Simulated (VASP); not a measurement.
# CuRe: structure and properties in VASP, part 2 of 5

Wanted: the relaxed cell of CuRe and its properties. The cell is invented: it takes the structure of a Materials Project entry for PtAu (space group 166 there), with all of its atoms replaced by other elements, volume scaled by an estimate. It may not be a known or stable phase.

VASP 6.6.1, plane waves and PAW; the level of theory is named at each step.

Still holding for the runs below: The k-mesh is coarse for a metal.

So far. Step 2 (Relaxing cell and atoms (AM05)): It ends with forces that vanish by symmetry and a pressure of -0.02 GPa. The relaxed cell has a = 2.631, c = 13.129 Å (conventional setting).

### 3. Second relaxation

Level of this step: AM05; plane waves and PAW (Re, Cu); invented cell (VASP).

A relaxation keeps the plane waves of the cell it began with, so it is repeated from the new cell, on a basis made for it.

Input file INCAR:

```
SYSTEM = CuRe
PREC = Accurate
ENCUT = 400
EDIFF = 1E-06
NELM = 100
ISMEAR = 1
SIGMA = 0.2
LREAL = .FALSE.
ALGO = Normal
GGA = AM
LORBIT = 11
LWAVE = .FALSE.
LCHARG = .FALSE.
IBRION = 2
NSW = 60
ISIF = 3
EDIFFG = -0.01
```

Input file POSCAR:

```
CuRe
1.0
    1.3155152957      0.7595134126      4.3761977691
   -1.3155152957      0.7595134126      4.3761977691
    0.0000000000     -1.5190268251      4.3761977691
Re Cu
1 1
Direct
    0.5000000000      0.5000000000      0.5000000000
    0.0000000000      0.0000000000      0.0000000000
```

Input file KPOINTS:

```
Automatic mesh
0
Gamma
8 8 8
0 0 0
```

PAW data sets: Re and Cu (PBE family, release 64).

Launch:

```console
> mpirun -np 1 vasp_std
```

What it wrote:

```text
[banner, memory and clock lines left out]
running    1 mpi-ranks, on    1 nodes
 distrk:  each k-point on    1 cores,    1 groups
 distr:  one band on    1 cores,    1 groups

 POSCAR found type information on POSCAR ReCu
 POSCAR found :  2 types and       2 ions
 [... a notice as in an earlier step ...]

 LDA part: xc-table for (Slater+PW92), standard interpolation
 POSCAR, INCAR and KPOINTS ok, starting setup
 FFT: planning ... GRIDC
 FFT: planning ... GRID_SOFT
 FFT: planning ... GRID
 WAVECAR not read
 entering main loop
       N       E                     dE             d eps       ncg     rms          rms(c)
DAV:   1     0.588509788177E+02    0.58851E+02   -0.78488E+03  2582   0.179E+03
DAV:   2    -0.166104043691E+02   -0.75461E+02   -0.68634E+02  2602   0.322E+02
DAV:   3    -0.190174307328E+02   -0.24070E+01   -0.23242E+01  2456   0.607E+01
DAV:   4    -0.190970070817E+02   -0.79576E-01   -0.77701E-01  2631   0.105E+01
DAV:   5    -0.190979131762E+02   -0.90609E-03   -0.90577E-03  2270   0.860E-01    0.319E+01
DAV:   6    -0.217905025093E+02   -0.26926E+01   -0.42879E+01  2533   0.297E+02    0.207E+01
DAV:   7    -0.166519175210E+02    0.51386E+01   -0.14432E+01  2525   0.134E+02    0.700E+00
DAV:   8    -0.167197540804E+02   -0.67837E-01   -0.16470E+00  3167   0.485E+01    0.296E+00
DAV:   9    -0.165868127044E+02    0.13294E+00   -0.63149E-01  2832   0.401E+01    0.843E-01
DAV:  10    -0.165788199646E+02    0.79927E-02   -0.52784E-02  2938   0.855E+00    0.221E-01
DAV:  11    -0.165786840496E+02    0.13592E-03   -0.24259E-03  2578   0.568E-01    0.578E-02
DAV:  12    -0.165786614360E+02    0.22614E-04   -0.28808E-04  2883   0.695E-01    0.430E-02
DAV:  13    -0.165786363848E+02    0.25051E-04   -0.58237E-05  2955   0.393E-01    0.859E-03
DAV:  14    -0.165786344587E+02    0.19261E-05   -0.40167E-06  1419   0.106E-01    0.506E-03
DAV:  15    -0.165786347236E+02   -0.26495E-06   -0.52377E-06  2002   0.413E-02
   1 F= -.16578635E+02 E0= -.16577543E+02  d E =-.165786E+02
 curvature:   0.00 expect dE= 0.000E+00 dE for cont linesearch  0.000E+00
 trial: gam= 0.00000 g(F)=  0.110E-59 g(S)=  0.440E-04 ort = 0.000E+00 (trialstep = 0.100E+01)
 search vector abs. value=  0.440E-04
 bond charge predicted
       N       E                     dE             d eps       ncg     rms          rms(c)
DAV:   1    -0.165792263895E+02   -0.59193E-03   -0.12618E-02  2116   0.520E+00    0.293E-01
DAV:   2    -0.165795435186E+02   -0.31713E-03   -0.82333E-03  2763   0.448E+00    0.240E-01
DAV:   3    -0.165786286287E+02    0.91489E-03   -0.31335E-03  2771   0.299E+00    0.551E-02
DAV:   4    -0.165786051051E+02    0.23524E-04   -0.82219E-05  2916   0.202E-01    0.210E-02
DAV:   5    -0.165785980904E+02    0.70147E-05   -0.68381E-06  1887   0.174E-01    0.426E-03
DAV:   6    -0.165785981625E+02   -0.72122E-07   -0.31546E-06  1383   0.364E-02
   2 F= -.16578598E+02 E0= -.16577516E+02  d E =0.365611E-04
 trial-energy change:    0.000037  1 .order    0.000031   -0.000044    0.000105
 step:   0.2505(harm=  0.2946)  dis= 0.00000  next Energy=   -16.578640 (dE=-0.542E-05)
 bond charge predicted
       N       E                     dE             d eps       ncg     rms          rms(c)
DAV:   1    -0.165789946755E+02   -0.39659E-03   -0.71309E-03  2116   0.390E+00    0.221E-01
DAV:   2    -0.165791620364E+02   -0.16736E-03   -0.45554E-03  2742   0.335E+00    0.181E-01
DAV:   3    -0.165786566598E+02    0.50538E-03   -0.17694E-03  2768   0.224E+00    0.436E-02
DAV:   4    -0.165786416798E+02    0.14980E-04   -0.48314E-05  2964   0.169E-01    0.151E-02
DAV:   5    -0.165786379942E+02    0.36856E-05   -0.25762E-06  1197   0.125E-01    0.392E-03
DAV:   6    -0.165786382135E+02   -0.21930E-06   -0.25014E-06  1346   0.249E-02
   3 F= -.16578638E+02 E0= -.16577549E+02  d E =-.348983E-05
 curvature:  -0.15 expect dE=-0.103E-05 dE for cont linesearch -0.895E-07
 trial: gam= 0.00000 g(F)=  0.601E-59 g(S)=  0.700E-05 ort =-0.518E-05 (trialstep = 0.850E+00)
 search vector abs. value=  0.700E-05
 reached required accuracy - stopping structural energy minimisation
```

It took 52 s on 1 MPI rank of AMD EPYC 9R14 (Zen 4), shared host; peak memory 0.15 GiB.

OUTCAR, selected parts (step 3):

```text
  LATTYP: Found a trigonal (rhomboedric) cell.
 ALAT       =     4.6323372105
 COS(alpha) =     0.8387047000

The static configuration has the point symmetry D_3d.

 Found     65 irreducible k-points:

   dimension x,y,z NGX =    30 NGY =   30 NGZ =   30
   dimension x,y,z NGXF=    60 NGYF=   60 NGZF=   60

   ENCUT  =  400.0 eV  29.40 Ry    5.42 a.u.   7.55  7.55  7.55*2*pi/ulx,y,z

   NELECT =      18.0000    total number of electrons

 E-fermi :   8.0673

 k-point     1 :       0.0000    0.0000    0.0000
  band No.  band energies     occupation
    ...
      6       4.9318      2.00000
      7       4.9318      2.00000
      8       6.8173      2.00000
      9       6.8173      2.00000
     10       7.1617      2.00000
     11      10.3794     -0.00000
     12      10.3794     -0.00000
     13      14.8171      0.00000

 k-point     2 :       0.1250    0.0000    0.0000
  band No.  band energies     occupation
    ...
      6       4.8327      2.00000
      7       5.0114      2.00000
      8       6.0342      2.00000
      9       6.6173      2.00000
     10       7.4020      2.00003
     11      10.0999     -0.00000
     12      11.3673     -0.00000
     13      14.9575      0.00000

  Total        0.0032032      0.0032032      0.0164254     -0.0000000      0.0000000      0.0000000
  in kB        0.1956931      0.1956932      1.0034795     -0.0000000      0.0000000      0.0000000
  external PRESSURE =       0.4649553 kB  Pullay stress =       0.0000000 kB

  energy-cutoff  :      400.00
  volume of cell :       26.23
      direct lattice vectors                 reciprocal lattice vectors
     1.315275286  0.759374843  4.376163217     0.380148555  0.219478783  0.076170224
    -1.315275286  0.759374843  4.376163217    -0.380148555  0.219478783  0.076170224
     0.000000000 -1.518749686  4.376163217     0.000000000 -0.438957567  0.076170224

 POSITION                                       TOTAL-FORCE (eV/Angst)
 -----------------------------------------------------------------------------------
      0.00000      0.00000      6.56424         0.000000     -0.000000      0.000000
      0.00000     -0.00000      0.00000        -0.000000      0.000000     -0.000000
 -----------------------------------------------------------------------------------
    total drift:                                0.000000      0.000000      0.000000

  FREE ENERGIE OF THE ION-ELECTRON SYSTEM (eV)
  ---------------------------------------------------
  free  energy   TOTEN  =       -16.5786382135 eV

  energy  without entropy=      -16.5753702881  energy(sigma->0) =      -16.57754891

 total charge
# of ion       s       p       d       tot
------------------------------------------
    1        0.649   0.635   4.873   6.158
    2        0.457   0.482   9.120  10.059
--------------------------------------------------
tot          1.106   1.117  13.993  16.216

[... 3 parts as in an earlier step ...]

[... 7 further parts left out ...]
```

Little changed from the start: no atom moved by 0.005 Å and no cell edge by 0.1 %.

This step gave:

```
Fermi energy                    : 8.067 eV
pressure                        : 0.04650 GPa
SCF cycles over all ionic steps : 27
```

It ends with forces that vanish by symmetry and a pressure of 0.05 GPa. The volume moved by only 0.04 %, so the volume is settled.

### 4. Density, ELF and potential (AM05)

The relaxed cell gets a fresh self-consistent run, on a basis set for its own volume, to fix the density and to check the remaining stress.

Edit INCAR of step 3 so:

```diff
@@ -12,6 +12,5 @@
 LWAVE = .FALSE.
-LCHARG = .FALSE.
-IBRION = 2
-NSW = 60
-ISIF = 3
-EDIFFG = -0.01
+LCHARG = .TRUE.
+ISIF = 2
+LELF = .TRUE.
+LVHAR = .TRUE.
```

Input file POSCAR:

```
CuRe
1.0
    1.3152752862      0.7593748429      4.3761632173
   -1.3152752862      0.7593748429      4.3761632173
    0.0000000000     -1.5187496857      4.3761632173
Re Cu
1 1
Direct
    0.5000000000      0.5000000000      0.5000000000
    0.0000000000      0.0000000000      0.0000000000
```

KPOINTS is that of step 3.

Launch:

```console
> mpirun -np 1 vasp_std
```

What it wrote:

```text
[... set-up lines as in an earlier step ...]
 entering main loop
       N       E                     dE             d eps       ncg     rms          rms(c)
DAV:   1     0.583192443562E+02    0.58319E+02   -0.79142E+03  2582   0.179E+03
DAV:   2    -0.167235374095E+02   -0.75043E+02   -0.68679E+02  2625   0.321E+02
DAV:   3    -0.190413657538E+02   -0.23178E+01   -0.22340E+01  2497   0.590E+01
DAV:   4    -0.190974566642E+02   -0.56091E-01   -0.55272E-01  2601   0.835E+00
DAV:   5    -0.190980888855E+02   -0.63222E-03   -0.63188E-03  2323   0.833E-01    0.319E+01
DAV:   6    -0.217869106230E+02   -0.26888E+01   -0.42873E+01  2530   0.297E+02    0.207E+01
DAV:   7    -0.166521142450E+02    0.51348E+01   -0.14450E+01  2515   0.134E+02    0.700E+00
DAV:   8    -0.167188904345E+02   -0.66776E-01   -0.16400E+00  3164   0.485E+01    0.295E+00
DAV:   9    -0.165868522195E+02    0.13204E+00   -0.63099E-01  2837   0.401E+01    0.845E-01
DAV:  10    -0.165788038415E+02    0.80484E-02   -0.52731E-02  2936   0.861E+00    0.222E-01
DAV:  11    -0.165786650672E+02    0.13877E-03   -0.24370E-03  2565   0.562E-01    0.574E-02
DAV:  12    -0.165786435124E+02    0.21555E-04   -0.26981E-04  2874   0.660E-01    0.436E-02
DAV:  13    -0.165786182721E+02    0.25240E-04   -0.56974E-05  2929   0.390E-01    0.896E-03
DAV:  14    -0.165786162656E+02    0.20065E-05   -0.52639E-06  1663   0.111E-01    0.459E-03
DAV:  15    -0.165786164496E+02   -0.18401E-06   -0.44415E-06  1824   0.387E-02
   1 F= -.16578616E+02 E0= -.16577527E+02  d E =-.326796E-02
```

The job ended after 31 s (1 MPI rank; peak memory 0.15 GiB).

OUTCAR, selected parts (step 4):

```text
  LATTYP: Found a trigonal (rhomboedric) cell.
 ALAT       =     4.6322136970
 COS(alpha) =     0.8387549512

The static configuration has the point symmetry D_3d.

 Found     65 irreducible k-points:

   NELECT =      18.0000    total number of electrons

 E-fermi :   8.0674

 k-point     1 :       0.0000    0.0000    0.0000
  band No.  band energies     occupation
    ...
      6       4.9318      2.00000
      7       4.9318      2.00000
      8       6.8176      2.00000
      9       6.8176      2.00000
     10       7.1617      2.00000
     11      10.3796     -0.00000
     12      10.3796     -0.00000
     13      14.8171      0.00000

 k-point     2 :       0.1250    0.0000    0.0000
  band No.  band energies     occupation
    ...
      6       4.8327      2.00000
      7       5.0115      2.00000
      8       6.0344      2.00000
      9       6.6174      2.00000
     10       7.4023      2.00003
     11      10.1001     -0.00000
     12      11.3675     -0.00000
     13      14.9576      0.00000

  Total       -0.0057529     -0.0057529      0.0083403      0.0000000      0.0000000      0.0000000
  in kB       -0.3514627     -0.3514630      0.5095354      0.0000000      0.0000000      0.0000000
  external PRESSURE =      -0.0644635 kB  Pullay stress =       0.0000000 kB

 POSITION                                       TOTAL-FORCE (eV/Angst)
 -----------------------------------------------------------------------------------
      0.00000      0.00000      6.56424        -0.000000      0.000000      0.000000
      0.00000      0.00000      0.00000         0.000000     -0.000000     -0.000000
 -----------------------------------------------------------------------------------
    total drift:                                0.000000      0.000000      0.000000

  FREE ENERGIE OF THE ION-ELECTRON SYSTEM (eV)
  ---------------------------------------------------
  free  energy   TOTEN  =       -16.5786164496 eV

  energy  without entropy=      -16.5753484932  energy(sigma->0) =      -16.57752713

 total charge
# of ion       s       p       d       tot
------------------------------------------
    1        0.649   0.635   4.873   6.157
    2        0.457   0.482   9.120  10.059
--------------------------------------------------
tot          1.106   1.117  13.993  16.216

[... 6 parts as in an earlier step ...]

[... 6 further parts left out ...]
```

Numbers from this step:

* SCF cycles: 15
* pressure: -0.006446 GPa

Valence electrons inside each PAW sphere by angular momentum. Sphere charges, by row:

| atom | s (e) | p (e) | d (e) | tot (e) |
| --- | --- | --- | --- | --- |
| Re1 | 0.649 | 0.635 | 4.873 | 6.157 |
| Cu2 | 0.457 | 0.482 | 9.12 | 10.06 |

ELF in the ac plane of the conventional cell at fractional y = 0.000, with atoms of Re and Cu within 0.2 Å of it. It is the smooth field of the valence electrons, not physical close to the nuclei.

Ten even steps from '_' (0.01) to '@' (0.48), each cell a mean:
```
____..::--======++======--::..__
======++++++**********++++++====
%%%%%%####**++======++**####%%%%
@@@@%%%%##**++======++**##%%%%@@
@@@@%%####**++======++**####%%@@
######**********************####
==++++++++++++++++++++++++++++++
======----====------====----====
****++========------========++**
######******++++++++++******####
====--====++**##%%##**++====--==
--______::++##%%@@%%##++::______
..____..::++##%%@@%%##++::..____
**++++++++****######****++++++++
######**++++++======++++++**####
++++++========------========++++
======----==============----====
++++++++++++**********++++++++++
%%%%##******++++++++++******##%%
@@@@%%%%##**++======++**##%%%%@@
@@@@%%####**++======++**####%%@@
##########**++++++++++**########
::----====++++++**++++++====----
______..::==--======--==::..____
```
Columns run along a (2.6 Å), rows up along c (13.1 Å), edges of the conventional cell, whose origin can differ from the input's. Atoms in or near the plane, at fractional coordinates: Re at (0.00, 0.50), Cu at (0.00, 0.00).

Valence density in the ac plane of the conventional cell at fractional y = 0.000, with atoms of Re and Cu within 0.2 Å of it. It is the smooth field of the valence electrons, not physical close to the nuclei.

Ten steps, logarithmic in the rise over the least value, from '0' (0 e/Å³) to '9' (14 e/Å³), each cell a mean:
```
9886421000124688
3322111000111223
1111122222221111
2222233333332222
1122223333322221
0001111121111100
0000011121110000
0001122333221100
0001122232221100
1111111111111111
3332221111122233
4444332222233444
4443332222233344
3322211111112223
1111111111111111
0001122333221100
0000112232211000
0000011111110000
1111112222211111
2222233333332222
2222223333322222
1111111111111111
5543211000112345
9987521101125789
```
Columns run along a (2.6 Å), rows up along c (13.1 Å), edges of the conventional cell, whose origin can differ from the input's. Atoms in or near the plane, at fractional coordinates: Re at (0.00, 0.50), Cu at (0.00, 0.00).

Electrostatic potential energy in the ac plane of the conventional cell at fractional y = 0.000, with atoms of Re and Cu within 0.2 Å of it. With pseudopotentials it is smooth inside the atoms' cores, unlike the true potential.

Values in eV, 24 rows by 16 columns, each cell a mean:
```
-35 -35 -34 -31 -22 -11  -2   0   1   0  -2 -11 -22 -31 -34 -35
-13 -12  -9  -6  -3  -1   0   0   0   0   0  -1  -3  -6  -9 -12
  0   0  -1  -2  -4  -6  -8  -9  -9  -9  -8  -6  -4  -2  -1   0
 -1  -2  -4  -7 -10 -14 -16 -18 -18 -18 -16 -14 -10  -7  -4  -2
 -1  -1  -3  -5  -9 -12 -14 -16 -17 -16 -14 -12  -9  -5  -3  -1
  2   2   1   0  -2  -3  -5  -6  -6  -6  -5  -3  -2   0   1   2
  2   2   2   1   0  -1  -2  -4  -4  -4  -2  -1   0   1   2   2
  2   2   1   0  -2  -8 -14 -18 -19 -18 -14  -8  -2   0   1   2
  1   1   1   0  -1  -5 -10 -14 -15 -14 -10  -5  -1   0   1   1
 -3  -3  -3  -2  -1  -1   0   0  -1   0   0  -1  -1  -2  -3  -3
-21 -20 -18 -16 -12  -8  -4  -2  -1  -2  -4  -8 -12 -16 -18 -20
-34 -34 -31 -27 -22 -16 -11  -6  -5  -6 -11 -16 -22 -27 -31 -34
-32 -31 -29 -25 -20 -15  -9  -5  -4  -5  -9 -15 -20 -25 -29 -31
-15 -14 -13 -11  -8  -5  -2  -1   0  -1  -2  -5  -8 -11 -13 -14
 -1  -1  -1  -1  -1  -1  -2  -3  -3  -3  -2  -1  -1  -1  -1  -1
  2   1   1   0  -2  -8 -14 -18 -19 -18 -14  -8  -2   0   1   1
  2   2   1   1  -1  -5 -10 -14 -15 -14 -10  -5  -1   1   1   2
  2   2   2   1   1   0  -1  -2  -2  -2  -1   0   1   1   2   2
  1   1   0  -2  -4  -6  -8  -9  -9  -9  -8  -6  -4  -2   0   1
 -1  -2  -4  -7 -10 -14 -16 -18 -18 -18 -16 -14 -10  -7  -4  -2
 -1  -1  -3  -5  -9 -12 -14 -16 -17 -16 -14 -12  -9  -5  -3  -1
  0   0  -1  -1  -2  -3  -4  -5  -5  -5  -4  -3  -2  -1  -1   0
-23 -22 -19 -13  -7  -2   0   0   1   0   0  -2  -7 -13 -19 -22
-36 -36 -36 -35 -27 -15  -3   0   0   0  -3 -15 -27 -35 -36 -36
```
Columns run along a (2.6 Å; values clipped at the 3rd and 97th percentile), rows up along c (13.1 Å), edges of the conventional cell, whose origin can differ from the input's. Atoms in or near the plane, at fractional coordinates: Re at (0.00, 0.50), Cu at (0.00, 0.00).

In this run the pressure is -0.01 GPa, small enough to go on; single stress components reach 0.05 GPa.

[end of part 2 of 5]

[Lines on the potential files, build, host, timing and source positions are cut from VASP's logs without a mark.]

[Logs are printed without paths, hosts, clocks, repeated set-up lines and the standing remarks that a program may print on its own settings, such as how far it seeks lower states.]

[Hosts, paths, dates, database ids (printed as entryN), source tags and the programs' standing remarks are cut or masked in the printed files.]

[A measured line is paired with the nearest computed mode of its activity, which favours agreement.]

[In band tables of VASP the shares of atoms and orbitals are scaled to a sum of 1 inside the atoms' spheres.]
